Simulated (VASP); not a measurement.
A convergence study with VASP on In (bct): one setting is varied, all else stays as given below, so the limit is that of these other settings.

```
In
1.0
   -1.62500     1.62500     2.47500
    1.62500    -1.62500     2.47500
    1.62500     1.62500    -2.47500
In
1
Direct
  0.00000   0.00000   0.00000
```

Computed with PBE GGA, VASP's PBE PAW potentials (set 64) (plane waves; VASP 6.6.1). The tightest run used: 550 eV cut-off, 26×26×26 Γ-centred mesh, first-order Methfessel-Paxton smearing of 0.10 eV, potentials In_d.

Problem. The settings run are 1×1×1 mesh; 2×2×2 mesh; 3×3×3 mesh; 4×4×4 mesh; 5×5×5 mesh; 6×6×6 mesh; 8×8×8 mesh; 9×9×9 mesh; 10×10×10 mesh; 11×11×11 mesh; 12×12×12 mesh; 13×13×13 mesh; 14×14×14 mesh; 15×15×15 mesh; 16×16×16 mesh; 17×17×17 mesh; 18×18×18 mesh; 19×19×19 mesh; 21×21×21 mesh; 22×22×22 mesh; 23×23×23 mesh; 24×24×24 mesh; 25×25×25 mesh; 26×26×26 mesh. From which on does the stress (every component) stay within 0.5 GPa of the tightest run?

Solution. From 18×18×18 mesh on: it is off by 0.05 there and by no more than 0.5 in any finer run, while 17×17×17 mesh is off by 0.52.
```json
[
 {"setting": "1×1×1 mesh", "E (eV/atom)": "-0.0586", "pressure (GPa)": "8.49", "irreducible k-points": "1", "difference judged (GPa)": "7.90"},
 {"setting": "2×2×2 mesh", "E (eV/atom)": "-2.9135", "pressure (GPa)": "-5.54", "irreducible k-points": "4", "difference judged (GPa)": "15.20"},
 {"setting": "3×3×3 mesh", "E (eV/atom)": "-1.8681", "pressure (GPa)": "2.04", "irreducible k-points": "6", "difference judged (GPa)": "13.37"},
 {"setting": "4×4×4 mesh", "E (eV/atom)": "-2.4065", "pressure (GPa)": "4.16", "irreducible k-points": "13", "difference judged (GPa)": "5.43"},
 {"setting": "5×5×5 mesh", "E (eV/atom)": "-2.5005", "pressure (GPa)": "2.78", "irreducible k-points": "18", "difference judged (GPa)": "5.38"},
 {"setting": "6×6×6 mesh", "E (eV/atom)": "-2.5787", "pressure (GPa)": "1.63", "irreducible k-points": "30", "difference judged (GPa)": "0.79"},
 {"setting": "8×8×8 mesh", "E (eV/atom)": "-2.5457", "pressure (GPa)": "1.75", "irreducible k-points": "59", "difference judged (GPa)": "2.73"},
 {"setting": "9×9×9 mesh", "E (eV/atom)": "-2.5355", "pressure (GPa)": "2.11", "irreducible k-points": "75", "difference judged (GPa)": "0.21"},
 {"setting": "10×10×10 mesh", "E (eV/atom)": "-2.5562", "pressure (GPa)": "1.97", "irreducible k-points": "102", "difference judged (GPa)": "2.16"},
 {"setting": "11×11×11 mesh", "E (eV/atom)": "-2.5492", "pressure (GPa)": "1.97", "irreducible k-points": "126", "difference judged (GPa)": "0.40"},
 {"setting": "12×12×12 mesh", "E (eV/atom)": "-2.5507", "pressure (GPa)": "2.06", "irreducible k-points": "163", "difference judged (GPa)": "0.35"},
 {"setting": "13×13×13 mesh", "E (eV/atom)": "-2.5530", "pressure (GPa)": "2.03", "irreducible k-points": "196", "difference judged (GPa)": "0.24"},
 {"setting": "14×14×14 mesh", "E (eV/atom)": "-2.5536", "pressure (GPa)": "1.91", "irreducible k-points": "244", "difference judged (GPa)": "0.27"},
 {"setting": "15×15×15 mesh", "E (eV/atom)": "-2.5509", "pressure (GPa)": "1.93", "irreducible k-points": "288", "difference judged (GPa)": "0.27"},
 {"setting": "16×16×16 mesh", "E (eV/atom)": "-2.5519", "pressure (GPa)": "1.93", "irreducible k-points": "349", "difference judged (GPa)": "0.04"},
 {"setting": "17×17×17 mesh", "E (eV/atom)": "-2.5502", "pressure (GPa)": "1.96", "irreducible k-points": "405", "difference judged (GPa)": "0.52"},
 {"setting": "18×18×18 mesh", "E (eV/atom)": "-2.5502", "pressure (GPa)": "1.96", "irreducible k-points": "480", "difference judged (GPa)": "0.05"},
 {"setting": "19×19×19 mesh", "E (eV/atom)": "-2.5514", "pressure (GPa)": "2.01", "irreducible k-points": "550", "difference judged (GPa)": "0.10"},
 {"setting": "21×21×21 mesh", "E (eV/atom)": "-2.5523", "pressure (GPa)": "1.98", "irreducible k-points": "726", "difference judged (GPa)": "0.36"},
 {"setting": "22×22×22 mesh", "E (eV/atom)": "-2.5522", "pressure (GPa)": "1.97", "irreducible k-points": "834", "difference judged (GPa)": "0.05"},
 {"setting": "23×23×23 mesh", "E (eV/atom)": "-2.5518", "pressure (GPa)": "1.99", "irreducible k-points": "936", "difference judged (GPa)": "0.04"},
 {"setting": "24×24×24 mesh", "E (eV/atom)": "-2.5525", "pressure (GPa)": "1.95", "irreducible k-points": "1063", "difference judged (GPa)": "0.02"},
 {"setting": "25×25×25 mesh", "E (eV/atom)": "-2.5517", "pressure (GPa)": "1.95", "irreducible k-points": "1183", "difference judged (GPa)": "0.12"},
 {"setting": "26×26×26 mesh", "E (eV/atom)": "-2.5514", "pressure (GPa)": "1.95", "irreducible k-points": "1330", "difference judged (GPa)": "0.00"}
]
```

Left out are rungs that failed or repeat a setting and relaxations that didn't move; long series are thinned to 24 rows.

The compound is In in the bct structure. The cell was not relaxed at this level.
